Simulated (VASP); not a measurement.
# IrS under several levels and settings, part 3 of 3

Several runs on IrS, each with its own level, job or cell. The cell is generated by rule, not measured, and may not be a known phase. Left out of this account: 2 further runs (fields and self-consistent run: it ended without a result to show).

VASP 6.6.1, plane waves and PAW; the level of theory is named at each step.

So far, pressure (GPa): step 2 (relaxation of the start cell, PBE) -0.0216; step 3 (second relaxation, PBE) -0.0774; step 4 (reference run, PBE) -0.0717; step 5 (starting orbitals for the hybrid, PBE, spin-orbit coupling) 34.0.

### Step 6. Self-consistent run (PBE, cell compressed, through ASE), changed input

This step: PBE, no spin polarisation; plane waves and PAW (Ir_sv_GW, S_GW); invented cell (VASP 6.6.1).

Some settings are moved from the usual, to see what they do.

Input file run.py:

```python
import numpy as np
from ase.calculators.vasp import Vasp
from ase.io import read
from ase.dft.bandgap import bandgap

atoms = read('structure.vasp')

calc = Vasp(
    xc='pbe',
    pp='PBE',
    prec='High',
    encut=420,
    ediff=1e-06,
    nelm=100,
    ismear=-5,
    sigma=0.2,
    lreal=False,
    algo='Normal',
    lorbit=11,
    lwave=False,
    lcharg=False,
    isif=2,
    pp_version='64',
    setups={'Ir': '_sv_GW', 'S': '_GW'},
    kpts=(10, 10, 10),
    gamma=True,
    txt='vasp.out',
)
atoms.calc = calc

print("energy (eV):", round(atoms.get_potential_energy(), 6))
print("Fermi level (eV):", round(calc.get_fermi_level(), 4))
print("forces (eV/A):")
print(np.round(atoms.get_forces(), 4))
print("stress (GPa, Voigt, tension positive):", np.round(atoms.get_stress() * 160.21766, 3))
gap, p1, p2 = bandgap(calc, direct=False)
print("gap on the mesh (eV):", round(gap, 4))
```

Input file structure.vasp:

```
IrS
1.0
    0.0000000000      2.3707850391      2.3707850391
    2.3707850391      0.0000000000      2.3707850391
    2.3707850391      2.3707850391      0.0000000000
Ir S
1 1
Direct
    0.5000000000      0.5000000000      0.5000000000
    0.0000000000      0.0000000000      0.0000000000
```

PAW data sets: Ir_sv_GW and S_GW (PBE family, release 64).

On the command line:

```console
export ASE_VASP_COMMAND="mpirun -np 1 vasp_std"
python run.py
```

The log of the run:

```text
energy (eV): -12.339537
Fermi level (eV): 12.1984
forces (eV/A):
[[ 0. -0.  0.]
 [-0.  0. -0.]]
stress (GPa, Voigt, tension positive): [-30.394 -30.394 -30.394  -0.     -0.      0.   ]
gap on the mesh (eV): 0.0
```

Run time: 23 s. Hardware: 1 MPI rank of AMD EPYC 7R43, shared host; peak memory 0.1 GiB.

The INCAR that ASE wrote:

```
ENCUT = 420.000000
SIGMA = 0.200000
EDIFF = 1.00e-06
ALGO = Normal
GGA = PE
PREC = High
ISIF = 2
ISMEAR = -5
LORBIT = 11
NELM = 100
LCHARG = .FALSE.
LWAVE = .FALSE.
LREAL = .FALSE.
```

The KPOINTS that ASE wrote:

```
KPOINTS created by Atomic Simulation Environment
0
Gamma
10 10 10
0 0 0
```

vasp.out:

```text
[... set-up lines as in an earlier step ...]
 entering main loop
       N       E                     dE             d eps       ncg     rms          rms(c)
DAV:   1     0.153610712233E+03    0.15361E+03   -0.14397E+04  1570   0.128E+03
DAV:   2    -0.955217275681E+01   -0.16316E+03   -0.16154E+03  1879   0.387E+02
DAV:   3    -0.136619943771E+02   -0.41098E+01   -0.40730E+01  1718   0.605E+01
DAV:   4    -0.136972861338E+02   -0.35292E-01   -0.35258E-01  1930   0.566E+00
DAV:   5    -0.136980232387E+02   -0.73710E-03   -0.73727E-03  1863   0.734E-01    0.698E+01
DAV:   6    -0.123840037583E+02    0.13140E+01   -0.81166E+00  1557   0.200E+01    0.420E+01
DAV:   7    -0.123653377373E+02    0.18666E-01   -0.70344E-01  1488   0.781E+00    0.140E+01
DAV:   8    -0.123395557264E+02    0.25782E-01   -0.10359E-01  1948   0.270E+00    0.611E-01
DAV:   9    -0.123397008116E+02   -0.14509E-03   -0.82432E-03  1711   0.659E-01    0.232E-01
DAV:  10    -0.123395805853E+02    0.12023E-03   -0.58365E-04  1690   0.206E-01    0.121E-01
DAV:  11    -0.123395642429E+02    0.16342E-04   -0.16986E-05  1812   0.453E-02    0.365E-02
DAV:  12    -0.123395416080E+02    0.22635E-04   -0.11835E-05  1760   0.249E-02    0.101E-02
DAV:  13    -0.123395380664E+02    0.35417E-05   -0.10128E-06   985   0.906E-03    0.536E-03
DAV:  14    -0.123395373037E+02    0.76266E-06   -0.14679E-07   873   0.286E-03
   1 F= -.12339537E+02 E0= -.12339537E+02  d E =0.000000E+00
 -----------------------------------------------------------------------------
|                                                                             |
|           W    W    AA    RRRRR   N    N  II  N    N   GGGG   !!!           |
|           W    W   A  A   R    R  NN   N  II  NN   N  G    G  !!!           |
|           W    W  A    A  R    R  N N  N  II  N N  N  G       !!!           |
|           W WW W  AAAAAA  RRRRR   N  N N  II  N  N N  G  GGG   !            |
|           WW  WW  A    A  R   R   N   NN  II  N   NN  G    G                |
|           W    W  A    A  R    R  N    N  II  N    N   GGGG   !!!           |
|                                                                             |
|     Tetrahedron method does not include variations of the Fermi             |
|     occupations, so forces and stress will be inaccurate. We suggest        |
|     using a different smearing scheme ISMEAR = 1 or 2 for metals in         |
|     relaxations.                                                            |
|                                                                             |
 -----------------------------------------------------------------------------
```

OUTCAR, selected parts (step 6):

```text
   k-points           NKPTS =     47   k-points in BZ     NKDIM =     47   number of bands    NBANDS=     15

   ENCUT  =  420.0 eV  30.87 Ry    5.56 a.u.   5.60  5.60  5.60*2*pi/ulx,y,z

   NELECT =      23.0000    total number of electrons

 E-fermi :  12.1984

 k-point     1 :       0.0000    0.0000    0.0000
  band No.  band energies     occupation
    ...
      9       8.5866      2.00000
     10       8.5866      2.00000
     11       9.6456      2.00000
     12       9.6456      2.00000
     13       9.6456      2.00000
     14      15.9985      0.00000
     15      22.1313      0.00000

  Total        5.0557871      5.0557871      5.0557871      0.0000000      0.0000000      0.0000000
  in kB      303.9434765    303.9434765    303.9434765      0.0000000      0.0000000      0.0000000
  external PRESSURE =     303.9434765 kB  Pullay stress =       0.0000000 kB

 POSITION                                       TOTAL-FORCE (eV/Angst)
 -----------------------------------------------------------------------------------
      2.37079      2.37079      2.37079         0.000000     -0.000000      0.000000
      0.00000      0.00000      0.00000        -0.000000      0.000000     -0.000000
 -----------------------------------------------------------------------------------
    total drift:                                0.000000      0.000000      0.000000

  FREE ENERGIE OF THE ION-ELECTRON SYSTEM (eV)
  ---------------------------------------------------
  free  energy   TOTEN  =       -12.3395373037 eV

  energy  without entropy=      -12.3395373037  energy(sigma->0) =      -12.33953730

[... 2 parts as in an earlier step ...]

[... 13 further parts left out ...]
```

With tetrahedra SIGMA is not used. PREC = High changes the FFT grids. With tetrahedra the forces and stress of a metal are not exact derivatives of the energy.

This step gave:

```yaml
scf_cycles: 14
electrons: 23
bands: 15
irreducible_k_points: 47
free_energy_toten: -12.34 eV
fermi_energy: 12.20 eV
pressure: 30.39 GPa
```

The pressure is 30.39 GPa and the largest force 0.000 eV/Å, so the cell is not at a minimum at these settings.

### Step 7. Core-level energies (RPBE + D3(BJ) + U), changed input

This step: RPBE with D3(BJ), DFT+U (Ir d 6 eV), spin-polarised from a ferromagnetic start (one magnetic atom a cell); plane waves and PAW (Ir_sv_GW, S_GW); invented cell (VASP 6.6.1).

This run is made with a changed input; what comes of it follows.

Input file INCAR:

```
SYSTEM = IrS
PREC = Accurate
ENCUT = 120
EDIFF = 1E-06
NELM = 74
ISMEAR = -1
SIGMA = 0.02
LREAL = .FALSE.
ALGO = Normal
GGA = RP
IVDW = 12
ISPIN = 2
MAGMOM = 0.65 0
LDAU = .TRUE.
LDAUTYPE = 4
LDAUL = 2 -1
LDAUU = 6 0
LDAUJ = 0.5 0
LDAUPRINT = 1
LASPH = .TRUE.
LMAXMIX = 4
LORBIT = 11
LWAVE = .FALSE.
LCHARG = .FALSE.
ICORELEVEL = 1
```

Input file POSCAR:

```
IrS
1.0
    0.0000000000      2.4739900800      2.4739900800
    2.4739900800      0.0000000000      2.4739900800
    2.4739900800      2.4739900800      0.0000000000
Ir S
1 1
Direct
    0.5000000000      0.5000000000      0.5000000000
    0.0000000000      0.0000000000      0.0000000000
```

Input file KPOINTS:

```
Automatic mesh
0
Gamma
9 9 9
0 0 0
```

On the command line:

```console
mpirun -np 1 vasp_std
```

The log of the run:

```text
[banner, memory and clock lines left out]
running    1 mpi-ranks, on    1 nodes
 distrk:  each k-point on    1 cores,    1 groups
 distr:  one band on    1 cores,    1 groups

 POSCAR found type information on POSCAR IrS
 POSCAR found :  2 types and       2 ions
|                                                                             |
|               ----> ADVICE to this user running VASP <----                  |
|                                                                             |
|     You enforced a specific xc type in the INCAR file but a different       |
|     [... a line on the potential file left out ...]
|     I HOPE YOU KNOW WHAT YOU ARE DOING!                                     |
|                                                                             |

 LDA part: xc-table for (Slater+PW92), standard interpolation
 POSCAR, INCAR and KPOINTS ok, starting setup
 FFT: planning ... GRIDC
 FFT: planning ... GRID_SOFT
 FFT: planning ... GRID
 WAVECAR not read
 entering main loop
       N       E                     dE             d eps       ncg     rms          rms(c)
DAV:   1     0.588238854215E+02    0.58824E+02   -0.66440E+03  2943   0.473E+02
DAV:   2     0.115056073469E+02   -0.47318E+02   -0.46638E+02  2758   0.157E+02
DAV:   3     0.111320202134E+02   -0.37359E+00   -0.37344E+00  2310   0.131E+01
DAV:   4     0.111310275585E+02   -0.99265E-03   -0.99263E-03  2807   0.508E-01
DAV:   5     0.111310258203E+02   -0.17382E-05   -0.17371E-05  2275   0.193E-02    0.550E+02
DAV:   6     0.546747298200E+02    0.43544E+02   -0.77810E+01  2142   0.559E+01    0.392E+02
DAV:   7     0.639676188064E+02    0.92929E+01   -0.37220E+01  2282   0.484E+01    0.631E+01
DAV:   8     0.649376117532E+02    0.96999E+00   -0.35464E+00  2205   0.148E+01    0.255E+01
DAV:   9     0.648208362502E+02   -0.11678E+00   -0.18885E-01  2444   0.285E+00    0.121E+01
DAV:  10     0.648263673916E+02    0.55311E-02   -0.33813E-02  2481   0.123E+00    0.197E+00
DAV:  11     0.648213141619E+02   -0.50532E-02   -0.79847E-03  2445   0.555E-01    0.602E-01
DAV:  12     0.648210697250E+02   -0.24444E-03   -0.32357E-04  2395   0.111E-01    0.258E-01
DAV:  13     0.648209353429E+02   -0.13438E-03   -0.88573E-05  2550   0.578E-02    0.651E-02
DAV:  14     0.648208889803E+02   -0.46363E-04   -0.70987E-05  2359   0.613E-02    0.244E-02
DAV:  15     0.648208855874E+02   -0.33929E-05   -0.58163E-06  2244   0.159E-02    0.611E-03
DAV:  16     0.648208858957E+02    0.30833E-06   -0.22728E-07  1176   0.309E-03
   1 F= 0.59915424E+02 E0= 0.59916176E+02  d E =-.150454E-02  mag=    -0.0001
```

It took 16 s on 1 MPI rank; peak memory 0.09 GiB.

OUTCAR, selected parts (step 7):

```text
   k-points           NKPTS =     35   k-points in BZ     NKDIM =     35   number of bands    NBANDS=     15

   ENCUT  =  120.0 eV   8.82 Ry    2.97 a.u.   3.13  3.13  3.13*2*pi/ulx,y,z

   NELECT =      23.0000    total number of electrons

atom =   1  type =  1  l = 2

 onsite density matrix

spin component  1

  0.8643 -0.0000 -0.0000 -0.0000 -0.0000
 -0.0000  0.8643  0.0000  0.0000 -0.0000
 -0.0000  0.0000  0.6246  0.0000 -0.0000
 -0.0000  0.0000  0.0000  0.8643 -0.0000
 -0.0000 -0.0000 -0.0000 -0.0000  0.6246

spin component  2

 occupancies and eigenvectors

  o =  0.6246  v =  0.0000  0.0000  0.0000  0.0000  0.0000  0.0000 -0.0000 -0.0178 -0.0000 -0.9998      0.0000  0.0000  0.0000  0.0000  0.0000  0.0000  0.0000  0.0000  0.0000  0.0000
  o =  0.6246  v =  0.0000  0.0000  0.0000  0.0000  0.0000  0.0000  0.0000  0.9998 -0.0000 -0.0178      0.0000  0.0000  0.0000  0.0000  0.0000  0.0000  0.0000  0.0000  0.0000  0.0000
  o =  0.6246  v =  0.0000 -0.0000 -0.0155  0.0000 -0.9999  0.0000  0.0000  0.0000  0.0000  0.0000      0.0000  0.0000  0.0000  0.0000  0.0000  0.0000  0.0000  0.0000  0.0000  0.0000
  o =  0.6246  v =  0.0000  0.0000 -0.9999 -0.0000  0.0155  0.0000  0.0000  0.0000  0.0000  0.0000      0.0000  0.0000  0.0000  0.0000  0.0000  0.0000  0.0000  0.0000  0.0000  0.0000
  o =  0.8643  v =  0.0000  0.8423  0.0000 -0.5391 -0.0000  0.0000  0.0000  0.0000  0.0000  0.0000      0.0000  0.0000  0.0000  0.0000  0.0000  0.0000  0.0000  0.0000  0.0000  0.0000
  o =  0.8643  v =  0.0000  0.5391 -0.0000  0.8423  0.0000  0.0000  0.0000  0.0000  0.0000  0.0000      0.0000  0.0000  0.0000  0.0000  0.0000  0.0000  0.0000  0.0000  0.0000  0.0000
  o =  0.8643  v =  1.0000  0.0000  0.0000  0.0000  0.0000  0.0000  0.0000  0.0000  0.0000  0.0000      0.0000  0.0000  0.0000  0.0000  0.0000  0.0000  0.0000  0.0000  0.0000  0.0000
  o =  0.8643  v =  0.0000  0.0000  0.0000  0.0000  0.0000  0.0000 -0.6229 -0.0000 -0.7823  0.0000      0.0000  0.0000  0.0000  0.0000  0.0000  0.0000  0.0000  0.0000  0.0000  0.0000
  o =  0.8643  v =  0.0000  0.0000  0.0000  0.0000  0.0000  0.0000 -0.7823  0.0000  0.6229 -0.0000      0.0000  0.0000  0.0000  0.0000  0.0000  0.0000  0.0000  0.0000  0.0000  0.0000
  o =  0.8643  v =  0.0000  0.0000  0.0000  0.0000  0.0000  1.0000  0.0000  0.0000  0.0000  0.0000      0.0000  0.0000  0.0000  0.0000  0.0000  0.0000  0.0000  0.0000  0.0000  0.0000

 the core state eigenenergies are
   1-  1s -76154.6835  2s -13357.3983  2p -11607.7544  3s  -3152.7888  3p  -2641.2289
       3d  -2080.0237  4s   -693.1707  4p   -524.3607  4d   -317.4802  4f    -86.4119

   2-  1s  -2393.9064  2s   -198.4697  2p   -143.3760

 E-fermi :  10.5375

 spin component 1
 k-point     1 :       0.0000    0.0000    0.0000
  band No.  band energies     occupation
    ...
      9       8.7224      1.00000
     10       8.7224      1.00000
     11      10.1020      1.00000
     12      10.1020      1.00000
     13      10.1020      1.00000
     14      14.9938      0.00000
     15      22.3405      0.00000

 k-point     2 :       0.1111    0.0000    0.0000
  band No.  band energies     occupation
    ...
      7       5.7816      1.00000
      8       6.1031      1.00000
      9       6.8169      1.00000
     10       6.8169      1.00000
     11       9.0355      1.00000
     12      11.0530      0.00000
     13      11.0530      0.00000
     14      15.9817      0.00000
     15      22.1708      0.00000

 Edisp (eV)   -4.90546

  Total    -410.30993  -410.30993  -410.30993    -0.00000     0.00000     0.00000
  in kB  -21706.94739-21706.94739-21706.94739    -0.00000     0.00000     0.00000
  external pressure =   -21706.95 kB  Pullay stress =        0.00 kB

 POSITION                                       TOTAL-FORCE (eV/Angst)
 -----------------------------------------------------------------------------------
      2.47399      2.47399      2.47399        -0.000000      0.000000     -0.000000
      0.00000      0.00000      0.00000         0.000000     -0.000000      0.000000
 -----------------------------------------------------------------------------------
    total drift:                               -0.000000     -0.000000     -0.000000

  FREE ENERGIE OF THE ION-ELECTRON SYSTEM (eV)
  ---------------------------------------------------
  free  energy   TOTEN  =        59.9154241976 eV

  energy  without entropy=       59.9169287367  energy(sigma->0) =       59.91617647

 magnetization (x)
# of ion       s       p       d       f       tot
--------------------------------------------------
    1        0.000  -0.000  -0.000  -0.000  -0.000
    2       -0.000  -0.000   0.000   0.000  -0.000
--------------------------------------------------
tot          0.000  -0.000  -0.000  -0.000  -0.000

[... 4 parts as in an earlier step ...]

[... 15 further parts left out ...]
```

The run converged, but on settings that are not sound, so its numbers are not to be trusted.

The fault in the input: cutoff far too low (ENCUT = 120). Raise ENCUT to at least the largest default of the data sets.

### Step 8. Results

| Property | Result |
| --- | --- |
| relaxed volume (PBE, 9×9×9 mesh) | 15.14 Å³/atom |
| relaxed conventional cell a, b, c (PBE, 9×9×9 mesh) | 4.948, 4.948, 4.948 Å |
| space group after relaxing, within 0.02 Å (lengths above averaged to it) | Fm-3m (No. 225) |
| pressure (PBE, 9×9×9 mesh) | -0.0717 GPa |

**Reading.** Total energies from different functionals or data sets have different zeros and can't be compared. Relaxation of the start cell: The cell shrank by 22.0 % in volume. Second relaxation: The cell grew by 0.3 % in volume. Starting orbitals for the hybrid: Of the spin moment in the PAW sphere by atom, the largest in size is 0.0010 μB, on Ir1. Starting orbitals for the hybrid: Of the on-site spin-orbit energy by atom, the largest in size is -0.809 eV, on Ir1; means by element: Ir -0.809, S 0.000. The k-sampling is coarse for a metal, so the Fermi level, moments, pressures and the shape of the cell carry errors. Only the typed magnetic starts were tried, so the magnetic ground state may differ and with it the other results. With an odd electron count and no spin the cell is a metal by construction. No search among competing phases was made. All values are for a static lattice at zero temperature.

[Lines on the potential files, build, host, timing and source positions are cut from VASP's logs without a mark.]

[Logs are printed without paths, hosts, clocks, repeated set-up lines and the standing remarks that a program may print on its own settings, such as how far it seeks lower states.]

[Hosts, paths, dates, database ids (printed as entryN), source tags and the programs' standing remarks are cut or masked in the printed files.]

[A measured line is paired with the nearest computed mode of its activity, which favours agreement.]

[In band tables of VASP the shares of atoms and orbitals are scaled to a sum of 1 inside the atoms' spheres.]
